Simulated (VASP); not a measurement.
Level of theory: PBE GGA, VASP's PBE PAW potentials (set 64) (plane waves; VASP).

Input for VASP

KPOINTS:
```
Automatic mesh
0
Gamma
8 8 3
0 0 0
```

**INCAR**
```
SYSTEM = La
PREC = Accurate
ENCUT = 700
EDIFF = 1E-6
NELM = 100
ALGO = Normal
LREAL = .FALSE.
LASPH = .TRUE.
ISMEAR = 1
SIGMA = 0.1
GGA = PE
LMAXMIX = 6
LWAVE = .FALSE.
LCHARG = .FALSE.
ISIF = 2
```

**POSCAR**
```
La
24.110760
  0.0804865960  -0.1343921967   0.0000000000
  0.0804865960   0.1343921967   0.0000000000
  0.0000000000   0.0000000000   0.5000000000
La
4
direct
  0.0000000000   0.0000000000   0.5000000000
  0.0000000000   0.0000000000   0.0000000000
  0.3333330000   0.6666670000   0.2500000000
  0.6897900000   0.3564560000   0.7500000000
```

POTCAR, in this order: La (PBE.64 set). Program: vasp_std.

The run wrote:

File OUTCAR:
```
 ion  position               nearest neighbor table
   1  0.000  0.000  0.500-
   2  0.000  0.000  0.000-
   3  0.333  0.667  0.250-
   4  0.690  0.356  0.750-
  LATTYP: Found a base centered orthorhombic cell.
 ALAT       =     3.8811860000
 B/A-ratio  =     1.6697463095
 C/A-ratio  =     3.1061072569
 Subroutine PRICEL returns:
 Original cell was already a primitive cell.
 Subroutine GETGRP returns: Found  2 space group operations
The static configuration has the point symmetry C_1 .
 The point group associated with its full space group is C_1h.
The dynamic configuration has the point symmetry C_1 .
 Subroutine INISYM returns: Found  2 space group operations
 Subroutine IBZKPT returns following result:
 Found     68 irreducible k-points:

 Following reciprocal coordinates:
            Coordinates               Weight
  0.000000  0.000000  0.000000      1.000000
  0.125000 -0.000000  0.000000      2.000000
 -0.000000  0.125000  0.000000      2.000000
  0.250000 -0.000000  0.000000      2.000000
 -0.000000  0.250000  0.000000      2.000000
  0.375000 -0.000000  0.000000      2.000000
 -0.000000  0.375000  0.000000      2.000000
  0.500000 -0.000000  0.000000      1.000000
 -0.000000  0.500000  0.000000      1.000000
  0.125000  0.125000  0.000000      2.000000
  0.250000  0.125000  0.000000      2.000000
  0.125000  0.250000  0.000000      2.000000
  0.375000  0.125000  0.000000      2.000000
  0.125000  0.375000  0.000000      2.000000
  0.500000  0.125000  0.000000      2.000000
  0.125000  0.500000  0.000000      2.000000
 -0.375000  0.125000  0.000000      2.000000
  0.125000 -0.375000  0.000000      2.000000
 -0.250000  0.125000  0.000000      2.000000
...
```

### OSZICAR
```
       N       E                     dE             d eps       ncg     rms          rms(c)
DAV:   1     0.605383623574E+03    0.60538E+03   -0.17954E+04  3536   0.286E+03
DAV:   2     0.142858218739E+03   -0.46253E+03   -0.45642E+03  5488   0.458E+02
DAV:   3    -0.288211521134E+00   -0.14315E+03   -0.14216E+03  6446   0.288E+02
DAV:   4    -0.170928882632E+02   -0.16805E+02   -0.16584E+02  6520   0.105E+02
DAV:   5    -0.192312076044E+02   -0.21383E+01   -0.20740E+01  6848   0.367E+01    0.477E+00
DAV:   6    -0.194783462531E+02   -0.24714E+00   -0.27234E+00  6928   0.124E+01    0.242E+00
DAV:   7    -0.195191648690E+02   -0.40819E-01   -0.43417E-01  6840   0.513E+00    0.691E-01
DAV:   8    -0.195247589877E+02   -0.55941E-02   -0.89775E-02  6848   0.195E+00    0.436E-01
DAV:   9    -0.195295183874E+02   -0.47594E-02   -0.17753E-02  6176   0.109E+00    0.219E-01
DAV:  10    -0.195310478619E+02   -0.15295E-02   -0.40269E-03  6552   0.519E-01    0.145E-01
DAV:  11    -0.195314719027E+02   -0.42404E-03   -0.14023E-03  6520   0.370E-01    0.306E-02
DAV:  12    -0.195314480919E+02    0.23811E-04   -0.18980E-04  6544   0.140E-01    0.229E-02
DAV:  13    -0.195314537908E+02   -0.56989E-05   -0.41072E-05  6512   0.533E-02    0.105E-02
DAV:  14    -0.195314539783E+02   -0.18748E-06   -0.58370E-06  4456   0.256E-02
   1 F= -.19531454E+02 E0= -.19531464E+02  d E =0.300190E-04
```

### OUTCAR
```
------------------------ aborting loop because EDIFF is reached ----------------------------------------
  FORCE on cell =-STRESS in cart. coord.  units (eV):
  Direction    XX          YY          ZZ          XY          YZ          ZX
  --------------------------------------------------------------------------------------
  Total       -1.3152429     -0.0256414      0.0025624      0.0720276      0.0000000      0.0000000
  in kB      -13.8990855     -0.2709701      0.0270788      0.7611657      0.0000000      0.0000000
  external PRESSURE =      -4.7143256 kB  Pullay stress =       0.0000000 kB
  volume of cell :      151.61
      direct lattice vectors                 reciprocal lattice vectors
     1.940593000 -3.240298000  0.000000000     0.257653202 -0.154306795  0.000000000
     1.940593000  3.240298000  0.000000000     0.257653202  0.154306795  0.000000000
     0.000000000  0.000000000 12.055380000     0.000000000  0.000000000  0.082950517
 POSITION                                       TOTAL-FORCE (eV/Angst)
 -----------------------------------------------------------------------------------
      0.00000      0.00000      6.02769         0.009429     -0.000389      0.001008
      0.00000      0.00000      0.00000         0.009429     -0.000389     -0.001008
      1.94059      1.08010      3.01384         0.013065     -0.028244      0.000000
      2.03034     -1.08010      9.04153        -0.031924      0.029022      0.000000
 -----------------------------------------------------------------------------------
    total drift:                               -0.000438      0.000166      0.000000
  FREE ENERGIE OF THE ION-ELECTRON SYSTEM (eV)
  ---------------------------------------------------
  free  energy   TOTEN  =       -19.5314539783 eV

  energy  without entropy=      -19.5314839973  energy(sigma->0) =      -19.53146398
```
(Selected blocks of OUTCAR.)

### OUTCAR
```
 val. band max:        7.6856892842   @ k =   0.1250  -0.2500   0.0000

 cond. band min:       7.6925596787   @ k =   0.2500   0.2500   0.3333


 Fermi energy:         7.6907656613

 k-point     1 :       0.0000    0.0000    0.0000
  band No.  band energies     occupation
      1     -25.2381      2.00000
      2     -25.1404      2.00000
      3     -25.1355      2.00000
      4     -25.0345      2.00000
      5      -9.6064      2.00000
      6      -8.9642      2.00000
      7      -8.9546      2.00000
      8      -8.5030      2.00000
      9      -8.4576      2.00000
     10      -8.4068      2.00000
     11      -8.4021      2.00000
     12      -8.3641      2.00000
     13      -8.3617      2.00000
     14      -8.3072      2.00000
     15      -8.2620      2.00000
     16      -8.2241      2.00000
     17       4.4812      2.00000
     18       5.8071      2.00000
     19       5.8122      2.00000
     20       5.9420      2.00000
     21       8.1799     -0.00000
     22       8.3172     -0.00000
     23       8.6209     -0.00000
     24       8.7096     -0.00000
     25       8.9489     -0.00000
     26       8.9655     -0.00000

 k-point     2 :       0.1250   -0.0000    0.0000
  band No.  band energies     occupation
      1     -25.2173      2.00000
      2     -25.1257      2.00000
      3     -25.1207      2.00000
      4     -25.0262      2.00000
      5      -9.5491      2.00000
      6      -8.9928      2.00000
      7      -8.9863      2.00000
      8      -8.6224      2.00000
      9      -8.5214      2.00000
     10      -8.4869      2.00000
     11      -8.4843      2.00000
     12      -8.4326      2.00000
     13      -8.4054      2.00000
     14      -8.4024      2.00000
     15      -8.2850      2.00000
     16      -8.2497      2.00000
     17       4.8575      2.00000
     18       6.1319      2.00000
     19       6.1350      2.00000
     20       6.2749      2.00000
     21       7.7560      0.11605
     22       8.0362     -0.00001
...
```

The crystal is La in a distorted dhcp structure: the cell is strained away from hexagonal and the fourth atom is shifted in the plane off its ideal site, which lowers the symmetry and leaves forces and an anisotropic stress. The cell was not relaxed at this level. The run is one of a series of settings (ENCUT = 700 against the base run), some of them coarse on purpose.
